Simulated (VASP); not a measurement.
# RuF2 (Fm-3m) in VASP: notebook

One crystal, RuF2, is run at these levels: PBE+U; tasks: single point.

Program: VASP 6.6.1. These are calculated values, not measurements. Logs are shortened: lines on timing, memory, paths and dates and some standing lists are left out, and cuts for length are marked.

### 1 The crystal as given

It takes space group Fm-3m (No. 225, cubic). The conventional cell has a = 4.817 Å, b = 4.817 Å, c = 4.817 Å, α = 90.00°, β = 90.00°, γ = 90.00°. Ru (site symmetry m-3m) is surrounded by 8 F at 2.09 Å. F (site symmetry -43m) has 4 Ru at 2.09 Å as nearest neighbours.

The cell comes from a database or a generator and needn't be the stable form of this composition.

### 2 Single point, PBE+U, collinear spin, ferrimagnetic start

Input file INCAR:

```
SYSTEM = RuF2
PREC = Accurate
ENCUT = 520
EDIFF = 1E-6
ISMEAR = 0
SIGMA = 0.05
LREAL = .FALSE.
LASPH = .TRUE.
NELM = 100
ALGO = Normal
ISIF = 2
LWAVE = .FALSE.
LCHARG = .FALSE.
ISPIN = 2
MAGMOM = 1 -0.5 0 0 0 0
LORBIT = 11
LMAXMIX = 4
LDAU = .TRUE.
LDAUTYPE = 2
LDAUL = 2 -1
LDAUU = 3 0
LDAUJ = 0 0
LDAUPRINT = 1
GGA = PE
NBANDS = 41
```

Input file KPOINTS:

```
regular mesh
0
G
  7 7 7
  0 0 0
```

Input file POSCAR:

```
RuF2
1.0
    2.4087449400      2.4087449400      4.8174898800
    2.4087449400     -2.4087449400      0.0000000000
    2.4087449400      2.4087449400      0.0000000000
Ru F
2 4
Direct
    0.0000000000      0.0000000000      0.0000000000
    0.5000000000      0.5000000000      0.0000000000
    0.2500000000      0.0000000000      0.2500000000
    0.7500000000      0.5000000000      0.2500000000
    0.7500000000      0.0000000000      0.7500000000
    0.2500000000      0.5000000000      0.7500000000
```

Potentials or basis: VASP PAW PBE potentials, release 64 (Ru_pv, F).

Run with:

```
$ cat potpaw_PBE.64/Ru_pv/POTCAR potpaw_PBE.64/F/POTCAR > POTCAR
$ mpirun -np 1 vasp_std > vasp.out
```

OUTCAR:

```text
SYSTEM = RuF2
   PREC = Accurate
   ENCUT = 520
   EDIFF = 1E-6
   ISMEAR = 0
   LREAL = .FALSE.
   LASPH = .TRUE.
   NELM = 100
   ISIF = 2
   ISPIN = 2
   LORBIT = 11
   GGA = PE

 ion  position               nearest neighbor table
   1  0.000  0.000  0.000-   5 2.09   3 2.09   4 2.09   5 2.09   6 2.09   3 2.09   4 2.09   6 2.09

   2  0.500  0.500  0.000-   6 2.09   3 2.09   4 2.09   5 2.09   6 2.09   4 2.09   3 2.09   5 2.09

   3  0.250  0.000  0.250-   1 2.09   1 2.09   2 2.09   2 2.09
   4  0.750  0.500  0.250-   2 2.09   1 2.09   2 2.09   1 2.09
   5  0.750  0.000  0.750-   1 2.09   2 2.09   1 2.09   2 2.09
   6  0.250  0.500  0.750-   1 2.09   2 2.09   2 2.09   1 2.09

  LATTYP: Found a simple tetragonal cell.
 ALAT       =     3.4064797624
 C/A-ratio  =     1.4142135624

  Lattice vectors:

 A1 = (   2.4087449400,  -2.4087449400,   0.0000000000)
 A2 = (   2.4087449400,   2.4087449400,   0.0000000000)
 A3 = (   0.0000000000,   0.0000000000,   4.8174898800)

Analysis of symmetry for initial positions (statically):
=====================================================================
 Subroutine PRICEL returns following result:

  LATTYP: Found a face centered cubic cell.
 ALAT       =     4.8174898800

  Lattice vectors:

 A1 = (   2.4087449400,   0.0000000000,   2.4087449400)
 A2 = (   2.4087449400,   2.4087449400,   0.0000000000)
 A3 = (   0.0000000000,   2.4087449400,   2.4087449400)

   2 primitive cells build up your supercell.

 Routine SETGRP: Setting up the symmetry group for a
 simple tetragonal supercell.

 Subroutine GETGRP returns: Found 16 space group operations
 (whereof 16 operations were pure point group operations)
 out of a pool of 16 trial point group operations.

The static configuration has the point symmetry D_4h.

Analysis of symmetry for dynamics (positions and initial velocities):
=====================================================================
 Subroutine PRICEL returns following result:

  LATTYP: Found a face centered cubic cell.
 ALAT       =     4.8174898800

  Lattice vectors:

 A1 = (   2.4087449400,   0.0000000000,   2.4087449400)
 A2 = (   2.4087449400,   2.4087449400,   0.0000000000)
 A3 = (   0.0000000000,   2.4087449400,   2.4087449400)

   2 primitive cells build up your supercell.

 Routine SETGRP: Setting up the symmetry group for a
 simple tetragonal supercell.

 Subroutine GETGRP returns: Found 16 space group operations
 (whereof 16 operations were pure point group operations)
 out of a pool of 16 trial point group operations.

The dynamic configuration has the point symmetry D_4h.

Analysis of structural, dynamic, and magnetic symmetry:
=====================================================================
 Subroutine PRICEL returns:
 Original cell was already a primitive cell.

 Routine SETGRP: Setting up the symmetry group for a
 simple tetragonal supercell.

 Subroutine GETGRP returns: Found 16 space group operations
 (whereof 16 operations were pure point group operations)
 out of a pool of 16 trial point group operations.

The overall configuration has the point symmetry D_4h.

[... 183 lines left out ...]
  o =  0.1525  v =  0.0000  0.0000  0.0000  0.0000  0.0000  0.0000  1.0000 -0.0000 -0.0059  0.0000      0.0000  0.0000  0.0000  0.0000  0.0000  0.0000  0.0000  0.0000  0.0000  0.0000
  o =  0.1530  v =  0.0000  0.0000  0.0000  0.0000  0.0000  1.0000  0.0000  0.0000  0.0000  0.0000      0.0000  0.0000  0.0000  0.0000  0.0000  0.0000  0.0000  0.0000  0.0000  0.0000
  o =  0.6081  v =  0.0000  0.0814 -0.0000 -0.9967 -0.0000  0.0000  0.0000  0.0000  0.0000  0.0000      0.0000  0.0000  0.0000  0.0000  0.0000  0.0000  0.0000  0.0000  0.0000  0.0000
  o =  0.6081  v =  0.0000  0.9967  0.0000  0.0814 -0.0000  0.0000  0.0000  0.0000  0.0000  0.0000      0.0000  0.0000  0.0000  0.0000  0.0000  0.0000  0.0000  0.0000  0.0000  0.0000
  o =  0.8594  v =  0.0000  0.0000  0.0000  0.0000  0.0000  0.0000 -0.0000  0.0000  0.0000  1.0000      0.0000  0.0000  0.0000  0.0000  0.0000  0.0000  0.0000  0.0000  0.0000  0.0000
  o =  0.8915  v =  0.0000  0.0000  0.0000  0.0000  0.0000  0.0000  0.0000  1.0000  0.0000 -0.0000      0.0000  0.0000  0.0000  0.0000  0.0000  0.0000  0.0000  0.0000  0.0000  0.0000
  o =  0.8988  v =  0.0000  0.0000  0.0000  0.0000  1.0000  0.0000  0.0000  0.0000  0.0000  0.0000      0.0000  0.0000  0.0000  0.0000  0.0000  0.0000  0.0000  0.0000  0.0000  0.0000
  o =  0.9033  v =  0.0000 -0.0000  1.0000 -0.0000  0.0000  0.0000  0.0000  0.0000  0.0000  0.0000      0.0000  0.0000  0.0000  0.0000  0.0000  0.0000  0.0000  0.0000  0.0000  0.0000
  o =  0.9537  v =  1.0000  0.0000  0.0000  0.0000  0.0000  0.0000  0.0000  0.0000  0.0000  0.0000      0.0000  0.0000  0.0000  0.0000  0.0000  0.0000  0.0000  0.0000  0.0000  0.0000

atom =   2  type =  1  l = 2

 onsite density matrix

spin component  1

  0.1530 -0.0000  0.0000  0.0000 -0.0000
 -0.0000  0.1525  0.0000  0.0000 -0.0000
  0.0000  0.0000  0.8915 -0.0000  0.0000
  0.0000  0.0000 -0.0000  0.1525 -0.0000
 -0.0000 -0.0000  0.0000 -0.0000  0.8594

spin component  2

  0.9537  0.0000  0.0000 -0.0000  0.0000
  0.0000  0.6081 -0.0000  0.0000  0.0000
  0.0000 -0.0000  0.9033  0.0000 -0.0000
 -0.0000  0.0000  0.0000  0.6081  0.0000
  0.0000  0.0000 -0.0000  0.0000  0.8988

 occupancies and eigenvectors

  o =  0.1525  v =  0.0000  0.9999 -0.0000  0.0163 -0.0000  0.0000  0.0000  0.0000  0.0000  0.0000      0.0000  0.0000  0.0000  0.0000  0.0000  0.0000  0.0000  0.0000  0.0000  0.0000
  o =  0.1525  v =  0.0000 -0.0163  0.0000  0.9999  0.0000  0.0000  0.0000  0.0000  0.0000  0.0000      0.0000  0.0000  0.0000  0.0000  0.0000  0.0000  0.0000  0.0000  0.0000  0.0000
  o =  0.1530  v =  1.0000  0.0000  0.0000  0.0000  0.0000  0.0000  0.0000  0.0000  0.0000  0.0000      0.0000  0.0000  0.0000  0.0000  0.0000  0.0000  0.0000  0.0000  0.0000  0.0000
  o =  0.6081  v =  0.0000  0.0000  0.0000  0.0000  0.0000  0.0000  0.9923  0.0000 -0.1236 -0.0000      0.0000  0.0000  0.0000  0.0000  0.0000  0.0000  0.0000  0.0000  0.0000  0.0000
  o =  0.6081  v =  0.0000  0.0000  0.0000  0.0000  0.0000  0.0000 -0.1236  0.0000 -0.9923 -0.0000      0.0000  0.0000  0.0000  0.0000  0.0000  0.0000  0.0000  0.0000  0.0000  0.0000
  o =  0.8594  v =  0.0000  0.0000  0.0000 -0.0000  1.0000  0.0000  0.0000  0.0000  0.0000  0.0000      0.0000  0.0000  0.0000  0.0000  0.0000  0.0000  0.0000  0.0000  0.0000  0.0000
  o =  0.8915  v =  0.0000 -0.0000 -1.0000  0.0000  0.0000  0.0000  0.0000  0.0000  0.0000  0.0000      0.0000  0.0000  0.0000  0.0000  0.0000  0.0000  0.0000  0.0000  0.0000  0.0000
  o =  0.8988  v =  0.0000  0.0000  0.0000  0.0000  0.0000  0.0000 -0.0000 -0.0000  0.0000  1.0000      0.0000  0.0000  0.0000  0.0000  0.0000  0.0000  0.0000  0.0000  0.0000  0.0000
  o =  0.9033  v =  0.0000  0.0000  0.0000  0.0000  0.0000  0.0000  0.0000  1.0000  0.0000  0.0000      0.0000  0.0000  0.0000  0.0000  0.0000  0.0000  0.0000  0.0000  0.0000  0.0000
  o =  0.9537  v =  0.0000  0.0000  0.0000  0.0000  0.0000  1.0000  0.0000  0.0000  0.0000  0.0000      0.0000  0.0000  0.0000  0.0000  0.0000  0.0000  0.0000  0.0000  0.0000  0.0000

 number of electron      56.0000001 magnetization       0.0000219

 Free energy of the ion-electron system (eV)
  ---------------------------------------------------
  ext. energy  EPLUGINS =         0.00000000
  ---------------------------------------------------
  free energy    TOTEN  =       -22.62664692 eV

  energy without entropy =      -22.62273145  energy(sigma->0) =      -22.62468918

 E-fermi :   9.4466     XC(G=0): -12.6453

 val. band max:        9.4394834172   @ k =  -0.0000   0.4286   0.2857
 cond. band min:       9.4689068627   @ k =  -0.2857   0.2857   0.2857
 fundamental gap:      0.0294234455
 Fermi energy:         9.4465504203

 spin component 1

 k-point     1 :       0.0000    0.0000    0.0000
  band No.  band energies     occupation
      1     -33.9964      1.00000
      2     -33.7266      1.00000
      3     -33.7266      1.00000
      4     -32.7248      1.00000
      5     -32.1731      1.00000
      6     -32.1728      1.00000
[... 2057 lines left out ...]
     39      23.3577      0.00000
     40      23.5235      0.00000

 [... further k-points ...]

 [bands above 40 left out]

------------------------ aborting loop because EDIFF is reached ----------------------------------------

  FORCE on cell =-STRESS in cart. coord.  units (eV):
  Direction    XX          YY          ZZ          XY          YZ          ZX
  --------------------------------------------------------------------------------------
  -------------------------------------------------------------------------------------
  Total       24.4433120     24.4433120     25.8966271      0.0000000      0.0000000     -0.0000000
  in kB      700.5484811    700.5484811    742.2006797      0.0000000      0.0000000     -0.0000000
  external PRESSURE =     714.4325473 kB  Pullay stress =       0.0000000 kB

 VOLUME and BASIS-vectors are now :
 -----------------------------------------------------------------------------
  energy-cutoff  :      520.00
  volume of cell :       55.90
      direct lattice vectors                 reciprocal lattice vectors
     2.408744940  2.408744940  4.817489880     0.000000000  0.000000000  0.207576980
     2.408744940 -2.408744940  0.000000000     0.207576980 -0.207576980  0.000000000
     2.408744940  2.408744940  0.000000000     0.207576980  0.207576980 -0.207576980

 POSITION                                       TOTAL-FORCE (eV/Angst)
 -----------------------------------------------------------------------------------
      0.00000      0.00000      0.00000         0.000000     -0.000000      0.000000
      2.40874      0.00000      2.40874        -0.000000      0.000000      0.000000
      1.20437      1.20437      1.20437         0.000000      0.000000      0.000150
      3.61312      1.20437      3.61312        -0.000000     -0.000000     -0.000150
      3.61312      3.61312      3.61312        -0.000000     -0.000000     -0.000150
      3.61312      1.20437      1.20437         0.000000      0.000000      0.000150
 -----------------------------------------------------------------------------------
    total drift:                                0.000000      0.000000      0.000000

  FREE ENERGIE OF THE ION-ELECTRON SYSTEM (eV)
  ---------------------------------------------------
  free  energy   TOTEN  =       -22.6266469179 eV

  energy  without entropy=      -22.6227314471  energy(sigma->0) =      -22.62468918

 total charge

# of ion       s       p       d       tot
------------------------------------------
    1        0.213   6.192   6.132  12.537
    2        0.213   6.192   6.132  12.537
    3        1.757   4.396   0.000   6.153
    4        1.757   4.396   0.000   6.153
    5        1.757   4.396   0.000   6.153
    6        1.757   4.396   0.000   6.153
--------------------------------------------------
tot          7.453  29.968  12.263  49.684

 magnetization (x)

# of ion       s       p       d       tot
------------------------------------------
    1        0.006   0.009   1.758   1.773
    2       -0.006  -0.009  -1.758  -1.773
    3        0.000   0.000   0.000   0.000
    4        0.000   0.000   0.000   0.000
    5        0.000   0.000   0.000   0.000
    6        0.000   0.000   0.000   0.000
--------------------------------------------------
tot          0.000   0.000   0.000   0.000
```

Wall time 3.5 min (1 thread of Intel Xeon Platinum 8375C at 2.90GHz (Ice Lake), shared host); peak memory 0.29 GiB.

The run converged, but a check on its numbers failed (symmetry, net force, bounds or a known fault of this set-up), so they aren't taken as properties of the crystal.

Caveat: the pressure on the cell as given is tens of GPa; the result breaks the symmetry of the cell.

### 3 Single point, PBE+U, collinear spin, random start

This run uses another cell than the first one: it holds 3 atoms, not 6.

Input file INCAR:

```
PREC = Accurate
ENCUT = 520
EDIFF = 1E-6
ISMEAR = 0
SIGMA = 0.05
LREAL = False
LASPH = True
NELM = 80
ALGO = Normal
ISIF = 2
LWAVE = False
LCHARG = False
ISPIN = 2
MAGMOM = 0.41 0 0
LORBIT = 11
LMAXMIX = 4
LDAU = True
LDAUTYPE = 2
LDAUL = 2 -1
LDAUU = 3 0
LDAUJ = 0 0
LDAUPRINT = 1
GGA = PE
NBANDS = 25
```

Input file KPOINTS:

```
regular mesh
0
Gamma
  7 7 7
```

Input file POSCAR:

```
RuF2
1.0
    0.0000000000      2.4087449400      2.4087449400
    2.4087449400      0.0000000000      2.4087449400
    2.4087449400      2.4087449400      0.0000000000
Ru F
1 2
Direct
    0.0000000000      0.0000000000      0.0000000000
    0.2500000000      0.2500000000      0.2500000000
    0.7500000000      0.7500000000      0.7500000000
```

Potentials or basis: VASP PAW PBE potentials, release 64 (Ru_pv, F).

Run with:

```
$ cat potpaw_PBE.64/Ru_pv/POTCAR potpaw_PBE.64/F/POTCAR > POTCAR
$ mpirun -np 1 vasp_std > vasp.out
```

Run time: 42 s. Hardware: 1 thread of Intel Xeon Platinum 8375C at 2.90GHz (Ice Lake), shared host; peak memory 0.18 GiB.

Results (log left out):

```
Free energy                                           : -11.3085 eV
Pressure                                              : 71.1 GPa
Band gap on the k mesh                                : none (metal or under the smearing width)
Net moment                                            : 2.00 μB per cell
Site moments                                          : Ru +1.85; F +0.04 μB
Valence electrons inside the program's atomic spheres : Ru 12.53; F 6.15
```

Levels at points of the mesh, in eV from the Fermi level:
Spin up:
```
           k point  band 13  band 14  band 15  band 16  band 17  band 18
(0.00, 0.00, 0.00)    -3.09     1.02     1.02     1.02     1.97    10.87
```
Spin down:
```
           k point  band 9  band 10  band 11  band 12  band 13  band 14  band 15  band 16  band 17  band 18
(0.00, 0.00, 0.00)   -6.63    -6.63    -6.63    -2.32    -2.32     2.26     3.99     3.99     3.99    12.37
```

Eigenvalues of the final occupation matrices:
| site | spin | trace | eigenvalues |
| --- | --- | --- | --- |
| site 1 d | 1 | 4.00 | 0.74 0.74 0.74 0.89 0.89 |
| site 1 d | 2 | 2.17 | 0.13 0.13 0.13 0.89 0.89 |

Caveat: the pressure on the cell as given is tens of GPa.

(Part 1 of 2 ends here.)
